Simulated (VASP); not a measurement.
# NaCuI2 (alpha-NaFeO2 type (invented)) (R-3m) in VASP: notebook

The runs below take NaCuI2 (alpha-NaFeO2 type (invented)) through single point, relaxation of the atoms, with PBE.

Program: VASP 6.6.1. These are calculated values, not measurements. Logs are shortened: lines on timing, memory, paths and dates and some standing lists are left out, and cuts for length are marked.

### 1 The cell of the first run

It takes space group R-3m (No. 166, trigonal). Conventional cell: a = 4.284 Å, b = 4.284 Å, c = 21.535 Å, α = 90.00°, β = 90.00°, γ = 120.00°. Na (site symmetry -3m) has 6 I at 3.21 Å and 6 Na at 4.28 Å and 6 Cu at 4.36 Å within 4.4 Å. Within 3.8 Å of Cu (site symmetry -3m) lie 6 I at 2.92 Å. I (site symmetry 3m) has 3 Cu at 2.92 Å and 3 Na at 3.21 Å within 3.8 Å.

### 2 Single point, PBE (strain zz of -0.005, then relaxed in part)

Input file INCAR:

```
  PREC = Accurate
  ENCUT = 520
  EDIFF = 1E-6
  ISMEAR = 0
  SIGMA = 0.01
  LREAL = False
  LASPH = True
  NELM = 60
  ALGO = Normal
  ISIF = 2
  LWAVE = False
  LCHARG = True
  GGA = PE
  LELF = True
  LVHAR = True
  NBANDS = 24
```

Input file KPOINTS:

```
regular mesh
0
Gamma
  6 6 6
```

Input file POSCAR:

```
NaCuI2
1.0
    2.1420934159      1.2367380429      7.1784306874
   -2.1420934159      1.2367380429      7.1784306874
    0.0000000000     -2.4734765879      7.1784306009
Na Cu I
1 1 2
Direct
    1.0000000000      0.0000000000      0.0000000000
    0.5000000000      0.5000000000      0.5000000000
    0.2386733167      0.2386733167      0.2386733167
    0.7613266833      0.7613266833      0.7613266833
```

Potentials or basis: VASP PAW PBE potentials, release 64 (Na_pv, Cu, I).

Launch:

```
$ cat potpaw_PBE.64/Na_pv/POTCAR potpaw_PBE.64/Cu/POTCAR potpaw_PBE.64/I/POTCAR > POTCAR
$ mpirun -np 1 vasp_std > vasp.out
```

OUTCAR:

```text
PREC = Accurate
   ENCUT = 520
   EDIFF = 1E-6
   ISMEAR = 0
   LREAL = False
   LASPH = True
   NELM = 60
   ISIF = 2
   GGA = PE

 ion  position               nearest neighbor table
   1  0.000  0.000  0.000-
   2  0.500  0.500  0.500-   3 2.92   4 2.92   3 2.92   3 2.92   4 2.92   4 2.92
   3  0.239  0.239  0.239-   2 2.92   2 2.92   2 2.92
   4  0.761  0.761  0.761-   2 2.92   2 2.92   2 2.92

  LATTYP: Found a trigonal (rhomboedric) cell.
 ALAT       =     7.5926248638
 COS(alpha) =     0.8408073828

  Lattice vectors:

 A1 = (   2.1420934159,   1.2367380429,   7.1784306874)
 A2 = (  -2.1420934159,   1.2367380429,   7.1784306874)
 A3 = (   0.0000000000,  -2.4734765879,   7.1784306009)

Analysis of symmetry for initial positions (statically):
=====================================================================
 Subroutine PRICEL returns:
 Original cell was already a primitive cell.

 Routine SETGRP: Setting up the symmetry group for a
 trigonal (rhombohedral) supercell.

 Subroutine GETGRP returns: Found 12 space group operations
 (whereof 12 operations were pure point group operations)
 out of a pool of 12 trial point group operations.

The static configuration has the point symmetry D_3d.

Analysis of symmetry for dynamics (positions and initial velocities):
=====================================================================
 Subroutine PRICEL returns:
 Original cell was already a primitive cell.

 Routine SETGRP: Setting up the symmetry group for a
 trigonal (rhombohedral) supercell.

 Subroutine GETGRP returns: Found 12 space group operations
 (whereof 12 operations were pure point group operations)
 out of a pool of 12 trial point group operations.

The dynamic configuration has the point symmetry D_3d.

 Subroutine INISYM returns: Found 12 space group operations
 (whereof 12 operations are pure point group operations),
 and found     1 'primitive' translations

----------------------------------------------------------------------------------------

                                     Primitive cell

  volume of cell :     114.1030

  direct lattice vectors                    reciprocal lattice vectors
     2.142093416  1.236738043  7.178430687     0.233416524  0.134763092  0.046435408
    -2.142093416  1.236738043  7.178430687    -0.233416524  0.134763092  0.046435408
     0.000000000 -2.473476588  7.178430601     0.000000000 -0.269526187  0.046435398

  length of vectors
     7.592624864  7.592624864  7.592624864     0.273497005  0.273497005  0.273497005

  position of ions in fractional coordinates (direct lattice)
     0.000000000  0.000000000  0.000000000
     0.500000000  0.500000000  0.500000000
     0.238673317  0.238673317  0.238673317
     0.761326683  0.761326683  0.761326683

  ion indices of the primitive-cell ions
   primitive index   ion index
                 1           1
                 2           2
                 3           3
                 4           4

----------------------------------------------------------------------------------------

 KPOINTS: regular mesh

Automatic generation of k-mesh.
 Grid dimensions read from file:
 generate k-points for:    6    6    6

 Generating k-lattice:

  Cartesian coordinates                     Fractional coordinates (reciprocal lattice)
     0.038902754  0.022460515  0.007739235     0.166666667  0.000000000  0.000000000
    -0.038902754  0.022460515  0.007739235     0.000000000  0.166666667  0.000000000
     0.000000000 -0.044921031  0.007739233     0.000000000  0.000000000  0.166666667

  Length of vectors
     0.045582834  0.045582834  0.045582834

  Shift w.r.t. Gamma in fractional coordinates (k-lattice)
     0.000000000  0.000000000  0.000000000

 Subroutine IBZKPT returns following result:
 ===========================================

 Found     32 irreducible k-points:

 Following reciprocal coordinates:
            Coordinates               Weight
  0.000000  0.000000  0.000000      1.000000
  0.166667  0.000000  0.000000      6.000000
  0.333333 -0.000000  0.000000      6.000000
  0.500000 -0.000000  0.000000      3.000000
  0.166667  0.166667  0.000000      6.000000
  0.333333  0.166667  0.000000     12.000000
[... 16 lines left out ...]
  0.500000  0.500000  0.166667      6.000000
 -0.333333  0.500000  0.166667     12.000000
 [... further k-points ...]
   k-points           NKPTS =     32   k-points in BZ     NKDIM =     32   number of bands    NBANDS=     24
   number of dos      NEDOS =    301   number of ions     NIONS =      4
   total plane-waves  NPLWV = 175616
   dimension x,y,z NGX =    56 NGY =   56 NGZ =   56
   dimension x,y,z NGXF=   112 NGYF=  112 NGZF=  112
   ions per type =               1   1   2
   NGX,Y,Z   is equivalent  to a cutoff of  12.26, 12.26, 12.26 a.u.
   NGXF,Y,Z  is equivalent  to a cutoff of  24.52, 24.52, 24.52 a.u.
 SYSTEM =  unknown system
   PREC   = accura    normal or accurate (medium, high low for compatibility)
   ISTART =      0    job   : 0-new  1-cont  2-samecut
   ICHARG =      2    charge: 1-file 2-atom 10-const
   ISPIN  =      1    spin polarized calculation?
   LNONCOLLINEAR =      F non collinear calculations
   LSORBIT =      F    spin-orbit coupling
   LASPH  =      T    aspherical Exc in radial PAW
   ENCUT  =  520.0 eV  38.22 Ry    6.18 a.u.  14.12 14.12 14.12*2*pi/ulx,y,z
   NELM   =     60;   NELMIN=  2; NELMDL= -5     # of ELM steps
   EDIFF  = 0.1E-05   stopping-criterion for ELM
   LREAL  =      F    real-space projection
   EDIFFG = 0.1E-04   stopping-criterion for IOM
   NSW    =      0    number of steps for IOM
   IBRION =     -1    ionic relax: 0-MD 1-quasi-New 2-CG
   NFREE  =      0    steps in history (QN), initial steepest desc. (CG)
   ISIF   =      2    stress and relaxation
   ISYM   =      2    0-nonsym 1-usesym 2-fastsym
   POTIM  = 0.5000    time-step for ionic-motion
   TEBEG  =    0.0;   TEEND  =   0.0 temperature during run
   PSTRESS=    0.0 pullay stress
   NELECT =      32.0000    total number of electrons
   NUPDOWN=      -1.0000    fix difference up-down
   EMIN   =  10.00;   EMAX   =-10.00  energy-range for DOS
   EFERMI =   0.00;   METHOD = LEGACY
   ISMEAR =     0;   SIGMA  =   0.01  broadening in eV -4-tet -1-fermi 0-gaus
   EFERMI_NEDOS =   21; number of points for ismear=-14 and -15
   IALGO  =     38    algorithm
   IMIX   =      4    mixing-type and parameters
     AMIX     =   0.40;   BMIX     =  1.00
     AMIX_MAG =   1.60;   BMIX_MAG =  1.00
  volume/ion in A,a.u.               =      28.53       192.50
  Fermi-wavevector in a.u.,A,eV,Ry     =   1.071583  2.024998 15.623438  1.148290
  Thomas-Fermi vector in A             =   2.207328
   LORBIT       =      0    0 simple, 1 ext, 2 COOP (PROOUT), +10 PAW based schemes
   GGA     = PE    functional components
   LHFCALC =     F    Hartree Fock is set to
   AEXX    =    0.0000 exact exchange contribution
   IVDW    =     0    specifies the selected vdW correction
   LEPSILON=     F    determine dielectric tensor
   LRPA    =     F    only Hartree local field effects (RPA)
 non-spin polarized calculation
 Gauss-broadening in eV      SIGMA  =   0.01
  energy-cutoff  :      520.00
  volume of cell :      114.10
 maximum number of plane-waves:      3090
   NGX = 29   NGY = 29   NGZ = 29

 number of electron      31.9999994 magnetization

 Free energy of the ion-electron system (eV)
  ---------------------------------------------------
  ext. energy  EPLUGINS =         0.00000000
  ---------------------------------------------------
  free energy    TOTEN  =       -10.30364876 eV

  energy without entropy =      -10.30364876  energy(sigma->0) =      -10.30364876

 E-fermi :   3.8660     XC(G=0):  -8.7153

 val. band max:        3.7397757720   @ k =   0.5000   0.5000   0.5000
 cond. band min:       5.2462804332   @ k =   0.5000   0.5000   0.0000
 fundamental gap:      1.5065046611
 Fermi energy:         3.8659679886

 k-point     1 :       0.0000    0.0000    0.0000
  band No.  band energies     occupation
      1     -20.2446      2.00000
      2     -20.2446      2.00000
      3     -20.2411      2.00000
      4      -9.3602      2.00000
      5      -8.6931      2.00000
      6      -0.9276      2.00000
[... 16 lines left out ...]
     23      10.9051      0.00000
     24      11.0590      0.00000

 k-point     2 :       0.1667    0.0000    0.0000
  band No.  band energies     occupation
      1     -20.2465      2.00000
      2     -20.2450      2.00000
      3     -20.2407      2.00000
      4      -9.2354      2.00000
      5      -8.6498      2.00000
      6      -0.7172      2.00000
[... 16 lines left out ...]
     23      10.8540      0.00000
     24      11.1405      0.00000

 k-point     3 :       0.3333   -0.0000    0.0000
  band No.  band energies     occupation
      1     -20.2502      2.00000
      2     -20.2459      2.00000
      3     -20.2397      2.00000
      4      -8.9407      2.00000
      5      -8.5829      2.00000
      6      -0.5395      2.00000
[... 16 lines left out ...]
     23      11.1859      0.00000
     24      11.4886      0.00000

 k-point     4 :       0.5000   -0.0000    0.0000
  band No.  band energies     occupation
      1     -20.2521      2.00000
      2     -20.2463      2.00000
      3     -20.2392      2.00000
      4      -8.7229      2.00000
      5      -8.6050      2.00000
      6      -0.9019      2.00000
[... 16 lines left out ...]
     23      10.8517      0.00000
     24      11.6304      0.00000

 k-point     5 :       0.1667    0.1667    0.0000
  band No.  band energies     occupation
      1     -20.2465      2.00000
      2     -20.2450      2.00000
      3     -20.2407      2.00000
      4      -9.2293      2.00000
      5      -8.6579      2.00000
      6      -0.6851      2.00000
[... 451 lines left out ...]
 k-point    22 :      -0.1667    0.3333    0.1667
  band No.  band energies     occupation
      1     -20.2511      2.00000
      2     -20.2473      2.00000
      3     -20.2392      2.00000
      4      -8.7631      2.00000
      5      -8.5629      2.00000
      6      -0.7569      2.00000
[... 16 lines left out ...]
     23      10.9029      0.00000
     24      11.6561      0.00000

 k-point    23 :       0.5000    0.5000    0.1667
  band No.  band energies     occupation
      1     -20.2502      2.00000
      2     -20.2459      2.00000
      3     -20.2397      2.00000
      4      -8.9033      2.00000
      5      -8.6244      2.00000
      6      -0.6660      2.00000
[... 16 lines left out ...]
     23      11.5839      0.00000
     24      12.3636      0.00000

 k-point    24 :      -0.3333    0.5000    0.1667
  band No.  band energies     occupation
      1     -20.2511      2.00000
      2     -20.2473      2.00000
      3     -20.2392      2.00000
      4      -8.7388      2.00000
      5      -8.5879      2.00000
      6      -0.8519      2.00000
[... 16 lines left out ...]
     23      11.6008      0.00000
     24      12.0375      0.00000

 [... further k-points ...]
[... 5 lines left out ...]
  --------------------------------------------------------------------------------------
  -------------------------------------------------------------------------------------
  Total        0.0778580      0.0778580      0.1576880      0.0000000     -0.0000000      0.0000000
  in kB        1.0932435      1.0932435      2.2141763      0.0000000     -0.0000000      0.0000000
  external PRESSURE =       1.4668878 kB  Pullay stress =       0.0000000 kB

 VOLUME and BASIS-vectors are now :
 -----------------------------------------------------------------------------
  energy-cutoff  :      520.00
  volume of cell :      114.10
      direct lattice vectors                 reciprocal lattice vectors
     2.142093416  1.236738043  7.178430687     0.233416524  0.134763092  0.046435408
    -2.142093416  1.236738043  7.178430687    -0.233416524  0.134763092  0.046435408
     0.000000000 -2.473476588  7.178430601     0.000000000 -0.269526187  0.046435398

 POSITION                                       TOTAL-FORCE (eV/Angst)
 -----------------------------------------------------------------------------------
      0.00000      0.00000      0.00000         0.000000      0.000000      0.000000
      0.00000     -0.00000     10.76765        -0.000000      0.000000      0.000000
      0.00000     -0.00000      5.13990         0.000000      0.000000     -0.001541
      0.00000     -0.00000     16.39539         0.000000     -0.000000      0.001541
 -----------------------------------------------------------------------------------
    total drift:                                0.000000      0.000000      0.000000

  FREE ENERGIE OF THE ION-ELECTRON SYSTEM (eV)
  ---------------------------------------------------
  free  energy   TOTEN  =       -10.3036487630 eV

  energy  without entropy=      -10.3036487630  energy(sigma->0) =      -10.30364876
```

Run time: 1.9 min. Hardware: 1 thread of AMD EPYC 9R45 (Zen 5), shared host; peak memory 0.41 GiB.

What came out:

* Free energy: -10.3036 eV
* Pressure: 0.1 GPa
* Band gap on the k mesh: 1.51 eV (least direct gap 1.58 eV)

Stress tensor (GPa, compression positive):
```
0.11 0.00 0.00
0.00 0.11 0.00
0.00 0.00 0.22
```

Levels at points of the mesh, in eV from the valence-band top:
| k point | band 14 | band 15 | band 16 | band 17 | band 18 | band 19 |
| --- | --- | --- | --- | --- | --- | --- |
| (0.00, 0.00, 0.00) | -0.95 | -0.05 | -0.05 | 1.57 | 3.42 | 5.31 |
| (0.50, 0.00, 0.00) | -0.94 | -0.36 | -0.17 | 2.27 | 3.88 | 5.13 |
| (0.50, 0.50, 0.00) | -0.94 | -0.12 | -0.08 | 1.51 | 3.44 | 4.34 |
| (0.50, 0.50, 0.50) | -0.93 | 0.00 | 0.00 | 2.87 | 3.51 | 5.09 |

Caveat: the cell differs from its parent crystal (strain zz of -0.005, then relaxed in part); spin-orbit coupling is left out, which moves the levels of the heavy elements. A k mesh can miss the band edges.

### 3 Relaxation of the atoms, PBE (strain zz of -0.005)

Input file INCAR:

```
SYSTEM = NaCuI2
PREC = Accurate
ENCUT = 520
EDIFF = 1E-6
ISMEAR = 0
SIGMA = 0.01
LREAL = .FALSE.
LASPH = .TRUE.
NELM = 100
ALGO = Normal
ISIF = 2
LWAVE = .FALSE.
LCHARG = .FALSE.
GGA = PE
IBRION = 2
NSW = 50
EDIFFG = -0.002
```

Input file KPOINTS:

```
regular mesh
0
G
  6 6 6
  0 0 0
```

Input file POSCAR:

```
NaCuI2
1.0
    2.1420934159      1.2367380421      7.1784306873
   -2.1420934159      1.2367380421      7.1784306873
    0.0000000000     -2.4734765887      7.1784306012
Na Cu I
1 1 2
Direct
    1.0000000000      0.0000000000      0.0000000000
    0.5000000000      0.5000000000      0.5000000000
    0.2385389315      0.2385389315      0.2385389315
    0.7614610685      0.7614610685      0.7614610685
```

Potentials or basis: VASP PAW PBE potentials, release 64 (Na_pv, Cu, I).

Launch:

```
$ cat potpaw_PBE.64/Na_pv/POTCAR potpaw_PBE.64/Cu/POTCAR potpaw_PBE.64/I/POTCAR > POTCAR
$ mpirun -np 1 vasp_std > vasp.out
```

It took 2.1 min on 1 thread of AMD EPYC 9R45 (Zen 5), shared host; peak memory 0.44 GiB.

It converged, with:

```
Free energy               : -10.3036 eV
Energy gained by relaxing : 0.0 meV/atom
Ionic steps               : 3
Pressure after relaxing   : 0.2 GPa
Band gap on the k mesh    : 1.51 eV (least direct gap 1.58 eV)
```

Stress tensor (GPa, compression positive):
```
0.12 0.00 0.00
0.00 0.12 0.00
0.00 0.00 0.23
```

Final structure:
```cif
data_structure
_symmetry_space_group_name_H-M 'P 1'
_symmetry_Int_Tables_number 1
_cell_length_a 7.5926
_cell_length_b 7.5926
_cell_length_c 7.5926
_cell_angle_alpha 32.775
_cell_angle_beta 32.775
_cell_angle_gamma 32.775
_cell_volume 114.10
loop_
_atom_site_label
_atom_site_type_symbol
_atom_site_fract_x
_atom_site_fract_y
_atom_site_fract_z
_atom_site_occupancy
Na1 Na 0.00000 0.00000 0.00000 1
Cu1 Cu 0.50000 0.50000 0.50000 1
I1 I 0.23865 0.23865 0.23865 1
I2 I 0.76135 0.76135 0.76135 1
```

Levels at points of the mesh, in eV from the valence-band top:
```tsv
k point	band 13	band 14	band 15	band 16	band 17	band 18	band 19	band 20
(0.00, 0.00, 0.00)	-1.06	-0.95	-0.05	-0.05	1.57	3.42	5.31	5.31
(0.50, 0.00, 0.00)	-0.96	-0.94	-0.36	-0.17	2.27	3.87	5.12	5.45
(0.50, 0.50, 0.00)	-0.96	-0.94	-0.12	-0.08	1.51	3.44	4.34	5.39
(0.50, 0.50, 0.50)	-1.06	-0.93	0.00	0.00	2.87	3.51	5.09	5.50
```

Caveat: the cell differs from its parent crystal (strain zz of -0.005); spin-orbit coupling is left out, which moves the levels of the heavy elements. A k mesh can miss the band edges.
